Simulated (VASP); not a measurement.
All values below come from LDA (Ceperley-Alder, Perdew-Zunger), VASP's LDA PAW potentials (set 64) (plane waves; VASP 6.6.1).

VASP ran on this input.

### INCAR
```
! general
SYSTEM  = Ta2N
PREC    = Accurate
ENCUT   = 280
LREAL   = F
LASPH   = T

! electronic loop
EDIFF   = 1E-03
NELM    = 100   ! most electronic steps
ALGO    = Normal   ! blocked Davidson
LMAXMIX = 6   ! l cut-off of mixed one-centre charges

! smearing
ISMEAR  = -1   ! Fermi-Dirac
SIGMA   = 0.2   ! width (eV)

! ions
IBRION  = 2   ! conjugate gradients
NSW     = 50   ! most ionic steps
ISIF    = 2
EDIFFG  = -0.01   ! ionic stop

! output
LWAVE   = F
LCHARG  = F
```

KPOINTS:
```
K-points
0
G
 8 8 1
0 0 0
```

POSCAR:
```
Ta2N
1
    3.1128600000     0.0000000000     0.0000000000
   -1.5564300000     2.6958160000     0.0000000000
    0.0000000000     0.0000000000    22.4993000000
Ta N
4 2
Direct
  0.6688370000   0.3219760000   0.4174400000
  0.3322750000   0.6676850000   0.3122660000
  0.6601980000   0.3377110000   0.6338700000
  0.3346240000   0.6672870000   0.5258130000
 -0.0131600000  -0.0021670000   0.4733530000
  0.0172250000   0.0075080000   0.6883170000
```

POTCAR, in this order: Ta_pv N (LDA.64 set). Program: vasp_std.

The run wrote:

OSZICAR:
```
...
DAV:   4    -0.719132272537E+02    0.29275E-03   -0.35592E-03  1904   0.284E-01
  12 F= -.71913227E+02 E0= -.71666098E+02  d E =-.366874E-02
       N       E                     dE             d eps       ncg     rms          rms(c)
DAV:   1    -0.719131671650E+02    0.35283E-03   -0.18342E-03  1784   0.318E-01    0.190E-02
DAV:   2    -0.719131853031E+02   -0.18138E-04   -0.54877E-04  1088   0.194E-01
  13 F= -.71913185E+02 E0= -.71666147E+02  d E =-.362679E-02
       N       E                     dE             d eps       ncg     rms          rms(c)
DAV:   1    -0.719131693307E+02   -0.21657E-05   -0.47289E-02  2176   0.147E+00    0.761E-02
DAV:   2    -0.719136983226E+02   -0.52899E-03   -0.56235E-03  2352   0.429E-01
  14 F= -.71913698E+02 E0= -.71666997E+02  d E =-.513019E-03
       N       E                     dE             d eps       ncg     rms          rms(c)
DAV:   1    -0.719134459346E+02   -0.27660E-03   -0.40387E-03  1904   0.294E-01    0.455E-02
DAV:   2    -0.719143140903E+02   -0.86816E-03   -0.90502E-03  1896   0.413E-01
  15 F= -.71914314E+02 E0= -.71667576E+02  d E =-.112879E-02
       N       E                     dE             d eps       ncg     rms          rms(c)
DAV:   1    -0.719132774752E+02    0.16846E-03   -0.30047E-02  2672   0.111E+00    0.743E-02
DAV:   2    -0.719134127480E+02   -0.13527E-03   -0.16009E-03  1784   0.270E-01
  16 F= -.71913413E+02 E0= -.71666528E+02  d E =0.901342E-03
       N       E                     dE             d eps       ncg     rms          rms(c)
DAV:   1    -0.719134293741E+02   -0.15190E-03   -0.36622E-03  1912   0.409E-01    0.227E-02
DAV:   2    -0.719137511401E+02   -0.32177E-03   -0.33108E-03  1904   0.268E-01
  17 F= -.71913751E+02 E0= -.71666771E+02  d E =0.562950E-03
       N       E                     dE             d eps       ncg     rms          rms(c)
DAV:   1    -0.719134264455E+02    0.29285E-05   -0.69150E-03  2696   0.523E-01    0.250E-02
DAV:   2    -0.719134646286E+02   -0.38183E-04   -0.39597E-04  1128   0.136E-01
  18 F= -.71913465E+02 E0= -.71666528E+02  d E =0.286512E-03
       N       E                     dE             d eps       ncg     rms          rms(c)
DAV:   1    -0.719134739597E+02   -0.47514E-04   -0.28336E-04  1088   0.893E-02    0.176E-02
DAV:   2    -0.719137312751E+02   -0.25732E-03   -0.24953E-03  1528   0.217E-01
  19 F= -.71913731E+02 E0= -.71666723E+02  d E =0.198650E-04
       N       E                     dE             d eps       ncg     rms          rms(c)
DAV:   1    -0.719134810859E+02   -0.71262E-05   -0.29314E-03  1936   0.311E-01    0.146E-02
DAV:   2    -0.719135060402E+02   -0.24954E-04   -0.26816E-04  1088   0.907E-02
  20 F= -.71913506E+02 E0= -.71666626E+02  d E =0.225235E-03
       N       E                     dE             d eps       ncg     rms          rms(c)
DAV:   1    -0.719135120229E+02   -0.30937E-04   -0.78929E-04  1088   0.178E-01    0.157E-02
DAV:   2    -0.719135633437E+02   -0.51321E-04   -0.54825E-04  1272   0.118E-01
  21 F= -.71913563E+02 E0= -.71666709E+02  d E =0.167931E-03
       N       E                     dE             d eps       ncg     rms          rms(c)
DAV:   1    -0.719135189402E+02   -0.69173E-05   -0.37880E-04  1088   0.921E-02    0.864E-03
DAV:   2    -0.719135236118E+02   -0.46716E-05   -0.42037E-05  1088   0.335E-02
  22 F= -.71913524E+02 E0= -.71666642E+02  d E =0.207663E-03
       N       E                     dE             d eps       ncg     rms          rms(c)
DAV:   1    -0.719135254754E+02   -0.65352E-05   -0.65310E-05  1088   0.438E-02    0.634E-03
DAV:   2    -0.719135350495E+02   -0.95741E-05   -0.10438E-04  1088   0.477E-02
  23 F= -.71913535E+02 E0= -.71666660E+02  d E =0.196226E-03
       N       E                     dE             d eps       ncg     rms          rms(c)
DAV:   1    -0.719135301589E+02   -0.46835E-05   -0.15037E-04  1088   0.698E-02    0.565E-03
DAV:   2    -0.719135329273E+02   -0.27684E-05   -0.22164E-05  1088   0.300E-02
  24 F= -.71913533E+02 E0= -.71666644E+02  d E =0.198348E-03
       N       E                     dE             d eps       ncg     rms          rms(c)
DAV:   1    -0.719135373385E+02   -0.71796E-05   -0.29824E-04  1088   0.111E-01    0.854E-03
DAV:   2    -0.719135462492E+02   -0.89106E-05   -0.96404E-05  1088   0.543E-02
  25 F= -.71913546E+02 E0= -.71666669E+02  d E =0.185026E-03
       N       E                     dE             d eps       ncg     rms          rms(c)
DAV:   1    -0.719135400826E+02   -0.27440E-05   -0.11893E-03  1248   0.221E-01    0.150E-02
DAV:   2    -0.719135592747E+02   -0.19192E-04   -0.21670E-04  1088   0.883E-02
  26 F= -.71913559E+02 E0= -.71666687E+02  d E =0.172000E-03
       N       E                     dE             d eps       ncg     rms          rms(c)
DAV:   1    -0.719135411451E+02   -0.10625E-05   -0.49463E-04  1088   0.147E-01    0.702E-03
DAV:   2    -0.719135494950E+02   -0.83500E-05   -0.90401E-05  1088   0.578E-02
  27 F= -.71913549E+02 E0= -.71666672E+02  d E =0.181780E-03
       N       E                     dE             d eps       ncg     rms          rms(c)
DAV:   1    -0.719135482339E+02   -0.70889E-05   -0.25229E-04  1088   0.102E-01    0.668E-03
DAV:   2    -0.719135589693E+02   -0.10735E-04   -0.11760E-04  1088   0.588E-02
  28 F= -.71913559E+02 E0= -.71666681E+02  d E =0.172306E-03
       N       E                     dE             d eps       ncg     rms          rms(c)
DAV:   1    -0.719135494956E+02   -0.12616E-05   -0.69238E-05  1088   0.410E-02    0.297E-03
DAV:   2    -0.719135500265E+02   -0.53090E-06   -0.51615E-06  1088   0.118E-02
  29 F= -.71913550E+02 E0= -.71666663E+02  d E =0.181249E-03
       N       E                     dE             d eps       ncg     rms          rms(c)
DAV:   1    -0.719135586305E+02   -0.91350E-05   -0.48562E-04  1088   0.150E-01    0.566E-03
DAV:   2    -0.719135632533E+02   -0.46228E-05   -0.49326E-05  1088   0.462E-02
  30 F= -.71913563E+02 E0= -.71666674E+02  d E =-.132269E-04
       N       E                     dE             d eps       ncg     rms          rms(c)
DAV:   1    -0.719135701578E+02   -0.11527E-04   -0.98631E-04  1088   0.212E-01    0.956E-03
DAV:   2    -0.719135836052E+02   -0.13447E-04   -0.14201E-04  1088   0.737E-02
  31 F= -.71913584E+02 E0= -.71666702E+02  d E =-.335788E-04
       N       E                     dE             d eps       ncg     rms          rms(c)
DAV:   1    -0.719135883716E+02   -0.18214E-04   -0.40324E-03  2016   0.422E-01    0.178E-02
DAV:   2    -0.719136199748E+02   -0.31603E-04   -0.35035E-04  1088   0.116E-01
  32 F= -.71913620E+02 E0= -.71666741E+02  d E =-.699483E-04
       N       E                     dE             d eps       ncg     rms          rms(c)
DAV:   1    -0.719135816484E+02    0.67232E-05   -0.15461E-02  2176   0.830E-01    0.355E-02
DAV:   2    -0.719137053909E+02   -0.12374E-03   -0.13607E-03  1320   0.225E-01
  33 F= -.71913705E+02 E0= -.71666837E+02  d E =-.155364E-03
       N       E                     dE             d eps       ncg     rms          rms(c)
DAV:   1    -0.719136473913E+02   -0.65743E-04   -0.34259E-03  1864   0.378E-01    0.272E-02
DAV:   2    -0.719137799269E+02   -0.13254E-03   -0.13839E-03  1152   0.189E-01
  34 F= -.71913780E+02 E0= -.71666917E+02  d E =-.745360E-04
```

OUTCAR:
```
------------------------ aborting loop because EDIFF is reached ----------------------------------------
  FORCE on cell =-STRESS in cart. coord.  units (eV):
  Direction    XX          YY          ZZ          XY          YZ          ZX
  --------------------------------------------------------------------------------------
  Total      -13.2594719    -13.2550291     -8.1222799      0.0165412     -0.0874308     -0.0115750
  in kB     -112.5169542   -112.4792539    -68.9238760      0.1403652     -0.7419187     -0.0982229
  external PRESSURE =     -97.9733614 kB  Pullay stress =       0.0000000 kB
  volume of cell :      188.81
      direct lattice vectors                 reciprocal lattice vectors
     3.112860000  0.000000000  0.000000000     0.321247984  0.185472599  0.000000000
    -1.556430000  2.695816000  0.000000000     0.000000000  0.370945198  0.000000000
     0.000000000  0.000000000 22.499300000     0.000000000  0.000000000  0.044445827
 POSITION                                       TOTAL-FORCE (eV/Angst)
 -----------------------------------------------------------------------------------
      1.55960      0.88634      9.47707         0.001047      0.004806     -0.000448
     -0.01172      1.80569      7.18499        -0.000784      0.000590     -0.003675
      1.56017      0.90729     14.31225        -0.006241     -0.006410      0.002389
      0.00098      1.79116     11.86595         0.002975      0.000277      0.004224
      1.55719      2.68916     10.66426        -0.001749      0.004382     -0.000796
      0.00307      0.00780     15.14218         0.004752     -0.003644     -0.001694
 -----------------------------------------------------------------------------------
    total drift:                               -0.000832     -0.007382     -0.009687
  FREE ENERGIE OF THE ION-ELECTRON SYSTEM (eV)
  ---------------------------------------------------
  free  energy   TOTEN  =       -71.9137799269 eV

  energy  without entropy=      -71.4200541031  energy(sigma->0) =      -71.66691702

 reached required accuracy - stopping structural energy minimisation
```
(Selected blocks of OUTCAR.)

**CONTCAR**
```
Ta2N
   1.00000000000000
     3.1128600000000000    0.0000000000000000    0.0000000000000000
    -1.5564300000000000    2.6958160000000002    0.0000000000000000
     0.0000000000000000    0.0000000000000000   22.4993000000000016
  Ta              N
     4     2
Direct
     0.6654097081987724    0.3287849646952194    0.4212162113821131
     0.3311404823383661    0.6698122291329849    0.3193426290106550
     0.6694787705461408    0.3365532162332915    0.6361197860342181
     0.3325255964095319    0.6644231920105641    0.5273918691917733
     0.9990107447791194    0.9975325737827014    0.4739817221183248
     0.0024336977280791    0.0028938241452387    0.6730067822629182
```

At this cut-off the stress carries a Pulay error, which pulls relaxed volumes low. The cell holds a wide vacuum, so values per volume refer to the whole cell.

The cell is a sheet with vacuum, built from a database entry that may be metastable or hypothetical.
